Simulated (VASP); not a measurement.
# Ag (R-3m) in VASP: a series of runs

The runs below take Ag through single point, with PBE.

Program: VASP 6.6.1. These are calculated values, not measurements. Logs are shortened: lines on timing, memory, paths and dates and some standing lists are left out, and cuts for length are marked.

### Step 1. The cell of the first run

The structure is trigonal, space group R-3m (No. 166). Conventional cell: a = 3.097 Å, b = 3.097 Å, c = 6.834 Å, α = 90.00°, β = 90.00°, γ = 120.00°. Within 3.8 Å of Ag (site symmetry -3m) lie 12 Ag at 2.90 to 3.10 Å.

### Step 2. Single point, PBE

INCAR

```
  ALGO = Normal
  EDIFF = 1E-7
  ENCUT = 520
  GGA = PE
  ISIF = 2
  ISMEAR = -1
  LASPH = True
  LCHARG = False
  LREAL = False
  LWAVE = False
  NBANDS = 24
  NELM = 80
  PREC = Accurate
  SIGMA = 0.1
```

KPOINTS

```
k-points
0
Gamma
  12 12 5
```

POSCAR

```
Ag
1.0
    3.0970000000      0.0000000000      0.0000000000
   -1.5485000000      2.6820806755      0.0000000000
    0.0000000000      0.0000000000      6.8341594435
Ag
3
Direct
    0.0000000000      0.0000000000      0.0000000000
    0.3333333333      0.6666666667      0.3333333333
    0.6666666667      0.3333333333      0.6666666667
```

Potentials or basis: VASP PAW PBE potentials, release 64 (Ag).

Launch:

```sh
$ cat potpaw_PBE.64/Ag/POTCAR > POTCAR
$ mpirun -np 1 vasp_std > vasp.out
```

OUTCAR:

```text
EDIFF = 1E-7
   ENCUT = 520
   GGA = PE
   ISIF = 2
   ISMEAR = -1
   LASPH = True
   LREAL = False
   NELM = 80
   PREC = Accurate

 ion  position               nearest neighbor table
   1  0.000  0.000  0.000-   2 2.90   3 2.90   2 2.90   3 2.90   3 2.90   2 2.90
   2  0.333  0.667  0.333-   1 2.90   1 2.90   1 2.90   3 2.90   3 2.90   3 2.90
   3  0.667  0.333  0.667-   1 2.90   1 2.90   1 2.90   2 2.90   2 2.90   2 2.90

  LATTYP: Found a hexagonal cell.
 ALAT       =     3.0970000000
 C/A-ratio  =     2.2067030815

  Lattice vectors:

 A1 = (   3.0970000000,   0.0000000000,   0.0000000000)
 A2 = (  -1.5485000000,   2.6820806755,   0.0000000000)
 A3 = (   0.0000000000,   0.0000000000,   6.8341594435)

Analysis of symmetry for initial positions (statically):
=====================================================================
 Subroutine PRICEL returns following result:

  LATTYP: Found a trigonal (rhomboedric) cell.
 ALAT       =     2.8959734942
 COS(alpha) =     0.4281748535

  Lattice vectors:

 A1 = (   1.5484999997,   0.8940268920,  -2.2780531483)
 A2 = (   0.0000000002,  -1.7880537838,  -2.2780531476)
 A3 = (  -1.5484999998,   0.8940268917,  -2.2780531476)

   3 primitive cells build up your supercell.

 Routine SETGRP: Setting up the symmetry group for a
 hexagonal supercell.

 Subroutine GETGRP returns: Found 12 space group operations
 (whereof 12 operations were pure point group operations)
 out of a pool of 24 trial point group operations.

The static configuration has the point symmetry D_3d.

Analysis of symmetry for dynamics (positions and initial velocities):
=====================================================================
 Subroutine PRICEL returns following result:

  LATTYP: Found a trigonal (rhomboedric) cell.
 ALAT       =     2.8959734942
 COS(alpha) =     0.4281748535

  Lattice vectors:

 A1 = (   1.5484999997,   0.8940268920,  -2.2780531483)
 A2 = (   0.0000000002,  -1.7880537838,  -2.2780531476)
 A3 = (  -1.5484999998,   0.8940268917,  -2.2780531476)

   3 primitive cells build up your supercell.

 Routine SETGRP: Setting up the symmetry group for a
 hexagonal supercell.

 Subroutine GETGRP returns: Found 12 space group operations
 (whereof 12 operations were pure point group operations)
 out of a pool of 24 trial point group operations.

The dynamic configuration has the point symmetry D_3d.

 Subroutine INISYM returns: Found 12 space group operations
 (whereof 12 operations are pure point group operations),
 and found     3 'primitive' translations

----------------------------------------------------------------------------------------

                                     Primitive cell

  volume of cell :      18.9224

  direct lattice vectors                    reciprocal lattice vectors
     1.548500000  0.894026892 -2.278053148     0.322893122  0.186422431 -0.146323774
     0.000000000 -1.788053784 -2.278053148    -0.000000000 -0.372844862 -0.146323774
    -1.548500000  0.894026892 -2.278053148    -0.322893122  0.186422431 -0.146323774

  length of vectors
     2.895973494  2.895973494  2.895973494     0.400529572  0.400529572  0.400529572

  position of ions in fractional coordinates (direct lattice)
     0.000000000  0.000000000  0.000000000

  ion indices of the primitive-cell ions
   primitive index   ion index
                 1           1

----------------------------------------------------------------------------------------

 KPOINTS: k-points

Automatic generation of k-mesh.
 Grid dimensions read from file:
 generate k-points for:   12   12    5

 Generating k-lattice:

  Cartesian coordinates                     Fractional coordinates (reciprocal lattice)
     0.026907760  0.015535203  0.000000000     0.083333333  0.000000000  0.000000000
     0.000000000  0.031070405  0.000000000     0.000000000  0.083333333  0.000000000
     0.000000000  0.000000000  0.029264755     0.000000000  0.000000000  0.200000000

  Length of vectors
     0.031070405  0.031070405  0.029264755

  Shift w.r.t. Gamma in fractional coordinates (k-lattice)
     0.000000000  0.000000000  0.000000000

 Subroutine IBZKPT returns following result:
 ===========================================

 Found     81 irreducible k-points:

 Following reciprocal coordinates:
            Coordinates               Weight
  0.000000  0.000000  0.000000      1.000000
  0.083333  0.000000  0.000000      6.000000
  0.166667 -0.000000  0.000000      6.000000
  0.250000  0.000000  0.000000      6.000000
  0.333333 -0.000000  0.000000      6.000000
  0.416667 -0.000000  0.000000      6.000000
[... 16 lines left out ...]
  0.166667 -0.000000  0.200000      6.000000
  0.000000  0.166667  0.200000      6.000000
 [... further k-points ...]
   k-points           NKPTS =     81   k-points in BZ     NKDIM =     81   number of bands    NBANDS=     24
   number of dos      NEDOS =    301   number of ions     NIONS =      3
   total plane-waves  NPLWV =  31104
   dimension x,y,z NGX =    24 NGY =   24 NGZ =   54
   dimension x,y,z NGXF=    48 NGYF=   48 NGZF=  108
   ions per type =               3
   NGX,Y,Z   is equivalent  to a cutoff of  12.88, 12.88, 13.14 a.u.
   NGXF,Y,Z  is equivalent  to a cutoff of  25.77, 25.77, 26.27 a.u.
 SYSTEM =  unknown system
   PREC   = accura    normal or accurate (medium, high low for compatibility)
   ISTART =      0    job   : 0-new  1-cont  2-samecut
   ICHARG =      2    charge: 1-file 2-atom 10-const
   ISPIN  =      1    spin polarized calculation?
   LNONCOLLINEAR =      F non collinear calculations
   LSORBIT =      F    spin-orbit coupling
   LASPH  =      T    aspherical Exc in radial PAW
   ENCUT  =  520.0 eV  38.22 Ry    6.18 a.u.   5.76  5.76 12.71*2*pi/ulx,y,z
   NELM   =     80;   NELMIN=  2; NELMDL= -5     # of ELM steps
   EDIFF  = 0.1E-06   stopping-criterion for ELM
   LREAL  =      F    real-space projection
   EDIFFG = 0.1E-05   stopping-criterion for IOM
   NSW    =      0    number of steps for IOM
   IBRION =     -1    ionic relax: 0-MD 1-quasi-New 2-CG
   NFREE  =      0    steps in history (QN), initial steepest desc. (CG)
   ISIF   =      2    stress and relaxation
   ISYM   =      2    0-nonsym 1-usesym 2-fastsym
   POTIM  = 0.5000    time-step for ionic-motion
   TEBEG  =    0.0;   TEEND  =   0.0 temperature during run
   PSTRESS=    0.0 pullay stress
   NELECT =      33.0000    total number of electrons
   NUPDOWN=      -1.0000    fix difference up-down
   EMIN   =  10.00;   EMAX   =-10.00  energy-range for DOS
   EFERMI =   0.00;   METHOD = LEGACY
   ISMEAR =    -1;   SIGMA  =   0.10  broadening in eV -4-tet -1-fermi 0-gaus
   EFERMI_NEDOS =   21; number of points for ismear=-14 and -15
   IALGO  =     38    algorithm
   IMIX   =      4    mixing-type and parameters
     AMIX     =   0.40;   BMIX     =  1.00
     AMIX_MAG =   1.60;   BMIX_MAG =  1.00
  volume/ion in A,a.u.               =      18.92       127.69
  Fermi-wavevector in a.u.,A,eV,Ry     =   1.366302  2.581937 25.399106  1.866782
  Thomas-Fermi vector in A             =   2.492455
   LORBIT       =      0    0 simple, 1 ext, 2 COOP (PROOUT), +10 PAW based schemes
   GGA     = PE    functional components
   LHFCALC =     F    Hartree Fock is set to
   AEXX    =    0.0000 exact exchange contribution
   IVDW    =     0    specifies the selected vdW correction
   LEPSILON=     F    determine dielectric tensor
   LRPA    =     F    only Hartree local field effects (RPA)
 non-spin polarized calculation
  energy-cutoff  :      520.00
  volume of cell :       56.77
 maximum number of plane-waves:      1540
 NGX is ok and might be reduce to    24
   NGX = 11   NGY = 11   NGZ = 25

 number of electron      32.9999998 magnetization

 Free energy of the ion-electron system (eV)
  ---------------------------------------------------
  ext. energy  EPLUGINS =         0.00000000
  ---------------------------------------------------
  free energy    TOTEN  =        -8.05205354 eV

  energy without entropy =       -8.02301100  energy(sigma->0) =       -8.03753227

 E-fermi :   7.0960     XC(G=0): -11.5924

 val. band max:        7.0933295150   @ k =   0.4167   0.0833   0.4000
 cond. band min:       7.1285384274   @ k =   0.0000   0.4167   0.2000
 fundamental gap:      0.0352089124
 Fermi energy:         7.0959798254

 k-point     1 :       0.0000    0.0000    0.0000
  band No.  band energies     occupation
      1       0.0279      2.00000
      2       1.5235      2.00000
      3       1.5235      2.00000
      4       2.3310      2.00000
      5       2.3310      2.00000
      6       2.6830      2.00000
[... 16 lines left out ...]
     23      22.4967      0.00000
     24      23.2679      0.00000

 k-point     2 :       0.0833    0.0000    0.0000
  band No.  band energies     occupation
      1       0.1899      2.00000
      2       1.6021      2.00000
      3       1.6214      2.00000
      4       2.3102      2.00000
      5       2.3613      2.00000
      6       2.6300      2.00000
[... 16 lines left out ...]
     23      21.7210      0.00000
     24      22.2833      0.00000

 k-point     3 :       0.1667   -0.0000    0.0000
  band No.  band energies     occupation
      1       0.6434      2.00000
      2       1.7142      2.00000
      3       1.9007      2.00000
      4       2.2731      2.00000
      5       2.4352      2.00000
      6       2.4382      2.00000
[... 16 lines left out ...]
     23      20.6109      0.00000
     24      20.7260      0.00000

 k-point     4 :       0.2500    0.0000    0.0000
  band No.  band energies     occupation
      1       1.2260      2.00000
      2       1.6634      2.00000
      3       1.9636      2.00000
      4       2.2586      2.00000
      5       2.3322      2.00000
      6       2.3670      2.00000
[... 16 lines left out ...]
     23      18.3531      0.00000
     24      18.3618      0.00000

 k-point     5 :       0.3333   -0.0000    0.0000
  band No.  band energies     occupation
      1       1.5054      2.00000
      2       1.5529      2.00000
      3       1.5762      2.00000
      4       2.0733      2.00000
      5       2.5198      2.00000
      6       2.5760      2.00000
[... 451 lines left out ...]
 k-point    22 :       0.0000    0.0833    0.2000
  band No.  band energies     occupation
      1       0.3356      2.00000
      2       1.4889      2.00000
      3       1.6688      2.00000
      4       2.3841      2.00000
      5       2.3943      2.00000
      6       2.5452      2.00000
[... 16 lines left out ...]
     23      21.9397      0.00000
     24      22.0132      0.00000

 k-point    23 :       0.1667   -0.0000    0.2000
  band No.  band energies     occupation
      1       0.7904      2.00000
      2       1.6247      2.00000
      3       2.0475      2.00000
      4       2.2016      2.00000
      5       2.3692      2.00000
      6       2.3740      2.00000
[... 16 lines left out ...]
     23      19.8945      0.00000
     24      21.6989      0.00000

 k-point    24 :       0.0000    0.1667    0.2000
  band No.  band energies     occupation
      1       0.7481      2.00000
      2       1.7415      2.00000
      3       1.8173      2.00000
      4       2.2253      2.00000
      5       2.4032      2.00000
      6       2.4132      2.00000
[... 16 lines left out ...]
     23      20.1658      0.00000
     24      21.7419      0.00000

 [... further k-points ...]
[... 5 lines left out ...]
  --------------------------------------------------------------------------------------
  -------------------------------------------------------------------------------------
  Total       -1.9689737     -1.9689737     -0.0311340      0.0000000      0.0000000      0.0000000
  in kB      -55.5715290    -55.5715290     -0.8787140      0.0000000      0.0000000      0.0000000
  external PRESSURE =     -37.3405907 kB  Pullay stress =       0.0000000 kB

 VOLUME and BASIS-vectors are now :
 -----------------------------------------------------------------------------
  energy-cutoff  :      520.00
  volume of cell :       56.77
      direct lattice vectors                 reciprocal lattice vectors
     3.097000000  0.000000000  0.000000000     0.322893122  0.186422431  0.000000000
    -1.548500000  2.682080675  0.000000000     0.000000000  0.372844862  0.000000000
     0.000000000  0.000000000  6.834159443     0.000000000  0.000000000  0.146323774

 POSITION                                       TOTAL-FORCE (eV/Angst)
 -----------------------------------------------------------------------------------
      0.00000      0.00000      0.00000        -0.000000      0.000000      0.000000
     -0.00000      1.78805      2.27805         0.000000     -0.000000     -0.000000
      1.54850      0.89403      4.55611         0.000000      0.000000      0.000000
 -----------------------------------------------------------------------------------
    total drift:                               -0.000000      0.000000      0.000000

  FREE ENERGIE OF THE ION-ELECTRON SYSTEM (eV)
  ---------------------------------------------------
  free  energy   TOTEN  =        -8.0520535424 eV

  energy  without entropy=       -8.0230110039  energy(sigma->0) =       -8.03753227
```

Run time: 1.7 min. Hardware: 1 thread of Intel Xeon 8259CL, shared host; peak memory 0.23 GiB.

Results:

```yaml
Free_energy: -8.0521 eV
Pressure: -3.7 GPa
Band_gap_on_the_k_mesh: zero (an odd number of electrons rules out a gap without spin polarisation)
```

Stress tensor (GPa, compression positive):
```
-5.56  0.00  0.00
 0.00 -5.56  0.00
 0.00  0.00 -0.09
```

Caveat: the stress differs along the axes, from -6 to -0 GPa.

### Step 3. Single point, PBE

This run uses another cell than the first one, of 19.13 Å³/atom.

INCAR

```
SYSTEM = Ag
ALGO = Normal
EDIFF = 1E-7
ENCUT = 520
GGA = PE
ISIF = 2
ISMEAR = -1
LASPH = .True.
LCHARG = .False.
LREAL = .False.
LWAVE = .False.
NBANDS = 24
NELM = 60
PREC = Accurate
SIGMA = 0.1
```

KPOINTS

```
k-points
0
Gamma
  12 12 5
  0 0 0
```

Changes to POSCAR since step 2:

```diff
@@ -4,3 +4,3 @@
    -1.5485000000      2.6820806755      0.0000000000
-    0.0000000000      0.0000000000      6.8341594435
+    0.0000000000      0.0000000000      6.9093696340
 Ag
```

Potentials or basis: VASP PAW PBE potentials, release 64 (Ag).

Launch:

```sh
$ cat potpaw_PBE.64/Ag/POTCAR > POTCAR
$ mpirun -np 1 vasp_std > vasp.out
```

Wall time 1.7 min (1 thread of Intel Xeon 8259CL, shared host); peak memory 0.23 GiB.

The run converged. Its results:

```yaml
Free_energy: -8.0493 eV
Pressure: -4.6 GPa
Band_gap_on_the_k_mesh: zero (an odd number of electrons rules out a gap without spin polarisation)
```

Stress tensor (GPa, compression positive):
```
-6.12  0.00  0.00
 0.00 -6.12  0.00
 0.00  0.00 -1.47
```

Levels at points of the mesh, in eV from the Fermi level:
```tsv
k point	band 14	band 15	band 16	band 17	band 18	band 19	band 20	band 21
(0.00, 0.00, 0.00)	-3.29	-3.29	-3.29	-2.64	-2.64	8.91	8.91	14.92
(0.50, 0.00, 0.00)	-2.83	-2.70	0.26	0.26	1.72	4.18	4.18	5.93
```

Caveat: the cell stands under tension.

The gap in the log of VASP goes by the Fermi energy; the results here count the filled bands.